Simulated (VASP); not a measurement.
Given:

```yaml
crystal:
  lattice:
    - [4.21111, 0.00000, 0.00000]
    - [-2.10555, 3.64692, 0.00000]
    - [0.00000, 0.00000, 6.84316]
  atoms:
    - { symbol: Mg, position: [0.00000, 0.00000, 0.50000] }
    - { symbol: Mg, position: [0.00000, 0.00000, 0.00000] }
    - { symbol: Te, position: [0.33333, 0.66667, 0.25000] }
    - { symbol: Te, position: [0.66667, 0.33333, 0.75000] }
```

All values below come from r2SCAN meta-GGA, VASP's PBE PAW potentials (set 64) (plane waves; VASP). Settings: 400 eV cut-off, 7×7×4 Γ-centred mesh, tetrahedra with Blöchl corrections, potentials Mg Te.

The cores are frozen, which limits the accuracy of field gradients.

Task: Give the principal components of the electric field gradient (V/Å²) and the asymmetry η at each nucleus.

Result: 
```tsv
atom	Vxx	Vyy	Vzz	η
Mg1	0.6	0.6	-1.2	0.00
Mg2	0.6	0.6	-1.2	0.00
Te3	6.2	6.2	-12.4	0.00
Te4	6.2	6.2	-12.4	0.00
```

The structure comes from a computed database's MgTe entry (P6_3/mmc); how it stands against other phases isn't given here. It was relaxed first.
